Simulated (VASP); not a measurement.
Level of theory: PBEsol GGA, VASP's PBE PAW potentials (set 64) (plane waves; VASP).

VASP input:

**KPOINTS**
```
Automatic mesh
0
Gamma
7 7 4
0 0 0
```

File POSCAR:
```
Er
1
    3.5885000000     0.0000000000     0.0000000000
   -1.7942500000     3.1077320000     0.0000000000
    0.0000000000     0.0000000000     5.5069700000
Er
2
Direct
  0.3274170000   0.6555290000   0.2477080000
  0.6725830000   0.3444710000   0.7522920000
```

INCAR:
```
SYSTEM = Er
PREC = Accurate
ENCUT = 300
EDIFF = 1E-6
NELM = 100
ALGO = Normal
LREAL = .FALSE.
LASPH = .TRUE.
ISMEAR = 0
SIGMA = 0.136
GGA = PS
LMAXMIX = 6
LWAVE = .FALSE.
LCHARG = .FALSE.
ISIF = 2
ISPIN = 2
LORBIT = 11
```

POTCAR, in this order: Er (PBE.64 set). Program: vasp_std. The INCAR's line for the spin-polarised start is left out here.

Output of the run:

File OSZICAR:
```
...
DAV:  12    -0.105509250144E+02   -0.13988E-01   -0.21124E-01 15672   0.869E+00    0.160E+01
DAV:  13    -0.105577466406E+02   -0.68216E-02   -0.32130E-02 21139   0.172E+00    0.157E+01
DAV:  14    -0.105179890974E+02    0.39758E-01   -0.73891E-02 15766   0.370E+00    0.152E+01
DAV:  15    -0.105383345496E+02   -0.20345E-01   -0.14759E-01 16379   0.489E+00    0.147E+01
DAV:  16    -0.105681950042E+02   -0.29860E-01   -0.25084E-01 17432   0.542E+00    0.138E+01
DAV:  17    -0.105759975457E+02   -0.78025E-02   -0.61946E-02 19994   0.405E+00    0.137E+01
DAV:  18    -0.105789040549E+02   -0.29065E-02   -0.55345E-03 20904   0.905E-01    0.137E+01
DAV:  19    -0.105811644465E+02   -0.22604E-02   -0.28756E-03 21730   0.144E+00    0.137E+01
DAV:  20    -0.105958534474E+02   -0.14689E-01   -0.30301E-02 16242   0.437E+00    0.138E+01
DAV:  21    -0.106051033077E+02   -0.92499E-02   -0.13062E-01 15566   0.825E+00    0.138E+01
DAV:  22    -0.106063048900E+02   -0.12016E-02   -0.25758E-01 14536   0.126E+01    0.122E+01
DAV:  23    -0.105807724506E+02    0.25532E-01   -0.14325E-01 16854   0.105E+01    0.873E+00
DAV:  24    -0.104204797281E+02    0.16029E+00   -0.25434E-01 17304   0.108E+01    0.610E+00
DAV:  25    -0.104531661414E+02   -0.32686E-01   -0.16003E-01 18366   0.966E+00    0.631E+00
DAV:  26    -0.104199452238E+02    0.33221E-01   -0.11751E-01 18222   0.884E+00    0.501E+00
DAV:  27    -0.105051146185E+02   -0.85169E-01   -0.18327E-01 16818   0.135E+01    0.544E+00
DAV:  28    -0.105649928385E+02   -0.59878E-01   -0.18924E-01 17442   0.990E+00    0.527E+00
DAV:  29    -0.105908340232E+02   -0.25841E-01   -0.69173E-02 16706   0.635E+00    0.403E+00
DAV:  30    -0.106084539127E+02   -0.17620E-01   -0.32677E-02 19474   0.518E+00    0.344E+00
DAV:  31    -0.106195631389E+02   -0.11109E-01   -0.29244E-02 20372   0.436E+00    0.315E+00
DAV:  32    -0.106262909239E+02   -0.67278E-02   -0.20207E-02 20916   0.312E+00    0.284E+00
DAV:  33    -0.106268091352E+02   -0.51821E-03   -0.49203E-03 19984   0.538E-01    0.280E+00
DAV:  34    -0.106256879150E+02    0.11212E-02   -0.52344E-04 22678   0.219E-01    0.283E+00
DAV:  35    -0.106256348110E+02    0.53104E-04   -0.56204E-05 21144   0.124E-01    0.283E+00
DAV:  36    -0.106257691814E+02   -0.13437E-03   -0.50618E-05 18396   0.180E-01    0.280E+00
DAV:  37    -0.106276689993E+02   -0.18998E-02   -0.17600E-03 17210   0.106E+00    0.272E+00
DAV:  38    -0.106297708865E+02   -0.21019E-02   -0.30237E-03 16388   0.150E+00    0.263E+00
DAV:  39    -0.106347785162E+02   -0.50076E-02   -0.16691E-02 17422   0.313E+00    0.269E+00
DAV:  40    -0.106435080454E+02   -0.87295E-02   -0.38433E-02 15578   0.444E+00    0.295E+00
DAV:  41    -0.106468199936E+02   -0.33119E-02   -0.37287E-02 16946   0.395E+00    0.331E+00
DAV:  42    -0.106499178290E+02   -0.30978E-02   -0.75037E-03 20710   0.199E+00    0.346E+00
DAV:  43    -0.106505832992E+02   -0.66547E-03   -0.42541E-03 20358   0.129E+00    0.345E+00
DAV:  44    -0.106509848960E+02   -0.40160E-03   -0.58319E-03 20050   0.142E+00    0.338E+00
DAV:  45    -0.106516277959E+02   -0.64290E-03   -0.11435E-03 20826   0.253E-01    0.340E+00
DAV:  46    -0.106511588776E+02    0.46892E-03   -0.11135E-04 21376   0.321E-01    0.344E+00
DAV:  47    -0.106516621469E+02   -0.50327E-03   -0.23908E-04 21494   0.388E-01    0.343E+00
DAV:  48    -0.106508115949E+02    0.85055E-03   -0.61719E-04 16728   0.590E-01    0.343E+00
DAV:  49    -0.106497963132E+02    0.10153E-02   -0.47472E-02 15559   0.499E+00    0.352E+00
DAV:  50    -0.106281436300E+02    0.21653E-01   -0.19975E-01 14960   0.112E+01    0.408E+00
DAV:  51    -0.106348927642E+02   -0.67491E-02   -0.14115E-01 16202   0.119E+01    0.643E+00
DAV:  52    -0.106636117385E+02   -0.28719E-01   -0.10114E-02 19539   0.838E-01    0.650E+00
DAV:  53    -0.106643940364E+02   -0.78230E-03   -0.11497E-03 22840   0.398E-01    0.656E+00
DAV:  54    -0.106645747443E+02   -0.18071E-03   -0.41304E-04 22158   0.162E-01    0.657E+00
DAV:  55    -0.106643537341E+02    0.22101E-03   -0.86938E-05 19196   0.246E-01    0.658E+00
DAV:  56    -0.106307695661E+02    0.33584E-01   -0.54695E-02 15498   0.708E+00    0.786E+00
DAV:  57    -0.106479026642E+02   -0.17133E-01   -0.72335E-03 17048   0.360E+00    0.759E+00
DAV:  58    -0.106655922789E+02   -0.17690E-01   -0.59001E-02 15463   0.758E+00    0.668E+00
DAV:  59    -0.106682555686E+02   -0.26633E-02   -0.72065E-02 16570   0.782E+00    0.581E+00
DAV:  60    -0.106829618784E+02   -0.14706E-01   -0.62957E-03 18054   0.212E+00    0.546E+00
DAV:  61    -0.106771169794E+02    0.58449E-02   -0.26648E-02 18940   0.498E+00    0.515E+00
DAV:  62    -0.106751484862E+02    0.19685E-02   -0.62214E-03 19452   0.232E+00    0.499E+00
DAV:  63    -0.106780806471E+02   -0.29322E-02   -0.16019E-02 16444   0.442E+00    0.473E+00
DAV:  64    -0.106761887863E+02    0.18919E-02   -0.24087E-02 16346   0.529E+00    0.466E+00
DAV:  65    -0.106822434077E+02   -0.60546E-02   -0.51434E-03 21802   0.153E+00    0.471E+00
DAV:  66    -0.106723337972E+02    0.99096E-02   -0.24666E-02 16910   0.551E+00    0.488E+00
DAV:  67    -0.106748966747E+02   -0.25629E-02   -0.64181E-03 19833   0.219E+00    0.502E+00
DAV:  68    -0.106756681628E+02   -0.77149E-03   -0.17810E-03 21788   0.121E+00    0.505E+00
DAV:  69    -0.106764866360E+02   -0.81847E-03   -0.11863E-03 22308   0.978E-01    0.504E+00
DAV:  70    -0.106760902939E+02    0.39634E-03   -0.20608E-03 19246   0.147E+00    0.506E+00
DAV:  71    -0.106753488782E+02    0.74142E-03   -0.46757E-03 17632   0.231E+00    0.514E+00
DAV:  72    -0.106757104224E+02   -0.36154E-03   -0.80833E-04 21706   0.603E-01    0.516E+00
DAV:  73    -0.106761715148E+02   -0.46109E-03   -0.50684E-04 22610   0.326E-01    0.516E+00
DAV:  74    -0.106763295992E+02   -0.15808E-03   -0.95819E-05 19140   0.877E-02    0.515E+00
DAV:  75    -0.106763381326E+02   -0.85334E-05   -0.32199E-05 16104   0.296E-02    0.516E+00
DAV:  76    -0.104177546221E+02    0.25858E+00   -0.19987E+00 14940   0.391E+01    0.336E+00
DAV:  77    -0.106667578634E+02   -0.24900E+00   -0.41816E-02 19349   0.331E+00    0.222E+00
DAV:  78    -0.106774446928E+02   -0.10687E-01   -0.17959E-02 20797   0.293E+00    0.208E+00
DAV:  79    -0.106639125799E+02    0.13532E-01   -0.20138E-02 18655   0.465E+00    0.197E+00
DAV:  80    -0.106243998261E+02    0.39513E-01   -0.57954E-02 14952   0.903E+00    0.217E+00
DAV:  81    -0.106464360083E+02   -0.22036E-01   -0.46040E-01 15316   0.180E+01    0.220E+00
DAV:  82    -0.106867721555E+02   -0.40336E-01   -0.15875E-02 20844   0.320E+00    0.192E+00
DAV:  83    -0.106978867138E+02   -0.11115E-01   -0.19702E-02 17996   0.382E+00    0.162E+00
DAV:  84    -0.106953729949E+02    0.25137E-02   -0.30805E-02 18590   0.581E+00    0.157E+00
DAV:  85    -0.106941377662E+02    0.12352E-02   -0.36973E-02 17096   0.532E+00    0.149E+00
DAV:  86    -0.106836914989E+02    0.10446E-01   -0.68977E-02 16004   0.696E+00    0.158E+00
DAV:  87    -0.106922465913E+02   -0.85551E-02   -0.14807E-02 20588   0.306E+00    0.156E+00
DAV:  88    -0.106906126508E+02    0.16339E-02   -0.13546E-02 20034   0.271E+00    0.159E+00
DAV:  89    -0.106926084754E+02   -0.19958E-02   -0.73827E-03 19912   0.263E+00    0.146E+00
DAV:  90    -0.106934048530E+02   -0.79638E-03   -0.30850E-03 22244   0.123E+00    0.139E+00
DAV:  91    -0.106930951152E+02    0.30974E-03   -0.11947E-03 22606   0.585E-01    0.138E+00
DAV:  92    -0.106929080552E+02    0.18706E-03   -0.57940E-04 22924   0.408E-01    0.134E+00
DAV:  93    -0.106922579835E+02    0.65007E-03   -0.24386E-04 22428   0.404E-01    0.132E+00
DAV:  94    -0.106928062934E+02   -0.54831E-03   -0.11215E-03 21918   0.895E-01    0.123E+00
DAV:  95    -0.106932614171E+02   -0.45512E-03   -0.18266E-04 22115   0.211E-01    0.122E+00
DAV:  96    -0.106953146792E+02   -0.20533E-02   -0.46893E-02 16427   0.545E+00    0.179E+00
DAV:  97    -0.106988028791E+02   -0.34882E-02   -0.55055E-03 19012   0.175E+00    0.158E+00
DAV:  98    -0.106989783177E+02   -0.17544E-03   -0.69618E-03 17753   0.190E+00    0.120E+00
DAV:  99    -0.106993410973E+02   -0.36278E-03   -0.24548E-03 20412   0.129E+00    0.103E+00
DAV: 100    -0.106997644619E+02   -0.42336E-03   -0.46234E-03 16794   0.208E+00
   1 F= -.10699764E+02 E0= -.10643846E+02  d E =-.111837E+00  mag=     4.6499
```

### OUTCAR
```
------------------------ aborting loop EDIFF was not reached (unconverged)  ----------------------------
  FORCE on cell =-STRESS in cart. coord.  units (eV):
  Direction    XX          YY          ZZ          XY          YZ          ZX
  --------------------------------------------------------------------------------------
  Total       -0.0909110     -0.4924202      0.5778334      0.4721177     -1.2031474     -1.3865723
  in kB       -2.3716902    -12.8462739     15.0745381     12.3166230    -31.3877503    -36.1729459
  external PRESSURE =      -0.0478087 kB  Pullay stress =       0.0000000 kB
  volume of cell :       61.41
      direct lattice vectors                 reciprocal lattice vectors
     3.588500000  0.000000000  0.000000000     0.278667967  0.160889034  0.000000000
    -1.794250000  3.107732000  0.000000000     0.000000000  0.321778068  0.000000000
     0.000000000  0.000000000  5.506970000     0.000000000  0.000000000  0.181588060
 POSITION                                       TOTAL-FORCE (eV/Angst)
 -----------------------------------------------------------------------------------
     -0.00125      2.03721      1.36412         0.018566      0.036463      0.095886
      1.79550      1.07052      4.14285        -0.018566     -0.036463     -0.095886
 -----------------------------------------------------------------------------------
    total drift:                               -0.000000      0.000000      0.000000
  FREE ENERGIE OF THE ION-ELECTRON SYSTEM (eV)
  ---------------------------------------------------
  free  energy   TOTEN  =       -10.6997644619 eV

  energy  without entropy=      -10.5879274047  energy(sigma->0) =      -10.64384593

 total charge

# of ion       s       p       d       f       tot
--------------------------------------------------
    1        2.139   5.731   0.404  11.316  19.591
    2        2.139   5.731   0.404  11.316  19.591
--------------------------------------------------
tot          4.278  11.462   0.808  22.633  39.181

 magnetization (x)

# of ion       s       p       d       f       tot
--------------------------------------------------
    1        0.002  -0.025  -0.019   2.477   2.435
    2        0.002  -0.025  -0.019   2.477   2.435
--------------------------------------------------
tot          0.004  -0.051  -0.038   4.954   4.870
```
(Selected blocks of OUTCAR.)

File stdout:
```
...
DAV:  81    -0.106464360083E+02   -0.22036E-01   -0.46040E-01 15316   0.180E+01    0.220E+00
DAV:  82    -0.106867721555E+02   -0.40336E-01   -0.15875E-02 20844   0.320E+00    0.192E+00
DAV:  83    -0.106978867138E+02   -0.11115E-01   -0.19702E-02 17996   0.382E+00    0.162E+00
DAV:  84    -0.106953729949E+02    0.25137E-02   -0.30805E-02 18590   0.581E+00    0.157E+00
DAV:  85    -0.106941377662E+02    0.12352E-02   -0.36973E-02 17096   0.532E+00    0.149E+00
DAV:  86    -0.106836914989E+02    0.10446E-01   -0.68977E-02 16004   0.696E+00    0.158E+00
DAV:  87    -0.106922465913E+02   -0.85551E-02   -0.14807E-02 20588   0.306E+00    0.156E+00
DAV:  88    -0.106906126508E+02    0.16339E-02   -0.13546E-02 20034   0.271E+00    0.159E+00
DAV:  89    -0.106926084754E+02   -0.19958E-02   -0.73827E-03 19912   0.263E+00    0.146E+00
DAV:  90    -0.106934048530E+02   -0.79638E-03   -0.30850E-03 22244   0.123E+00    0.139E+00
DAV:  91    -0.106930951152E+02    0.30974E-03   -0.11947E-03 22606   0.585E-01    0.138E+00
DAV:  92    -0.106929080552E+02    0.18706E-03   -0.57940E-04 22924   0.408E-01    0.134E+00
DAV:  93    -0.106922579835E+02    0.65007E-03   -0.24386E-04 22428   0.404E-01    0.132E+00
DAV:  94    -0.106928062934E+02   -0.54831E-03   -0.11215E-03 21918   0.895E-01    0.123E+00
DAV:  95    -0.106932614171E+02   -0.45512E-03   -0.18266E-04 22115   0.211E-01    0.122E+00
DAV:  96    -0.106953146792E+02   -0.20533E-02   -0.46893E-02 16427   0.545E+00    0.179E+00
DAV:  97    -0.106988028791E+02   -0.34882E-02   -0.55055E-03 19012   0.175E+00    0.158E+00
DAV:  98    -0.106989783177E+02   -0.17544E-03   -0.69618E-03 17753   0.190E+00    0.120E+00
DAV:  99    -0.106993410973E+02   -0.36278E-03   -0.24548E-03 20412   0.129E+00    0.103E+00
DAV: 100    -0.106997644619E+02   -0.42336E-03   -0.46234E-03 16794   0.208E+00

 -----------------------------------------------------------------------------
|                                                                             |
|           W    W    AA    RRRRR   N    N  II  N    N   GGGG   !!!           |
|           W    W   A  A   R    R  NN   N  II  NN   N  G    G  !!!           |
|           W    W  A    A  R    R  N N  N  II  N N  N  G       !!!           |
|           W WW W  AAAAAA  RRRRR   N  N N  II  N  N N  G  GGG   !            |
|           WW  WW  A    A  R   R   N   NN  II  N   NN  G    G                |
|           W    W  A    A  R    R  N    N  II  N    N   GGGG   !!!           |
|                                                                             |
|     The electronic self-consistency was not achieved in the given           |
|     number of steps (NELM). The forces and other quantities evaluated       |
|     might not be reliable so examine the results carefully. If you find     |
|     spurious results, we suggest increasing NELM, if you were close to      |
|     convergence or switching to a different ALGO or adjusting the           |
|     density mixing parameters otherwise.                                    |
|                                                                             |
 -----------------------------------------------------------------------------

   1 F= -.10699764E+02 E0= -.10643846E+02  d E =-.111837E+00  mag=     4.6499
```

The run did not converge; its last values are not results.

At this cut-off the stress carries a Pulay error, which pulls relaxed volumes low. The run has a spin-polarised start.

The structure comes from a computed database's Er entry; how it stands against other phases isn't given here. The cell was not relaxed at this level, atoms are displaced from their ideal sites.
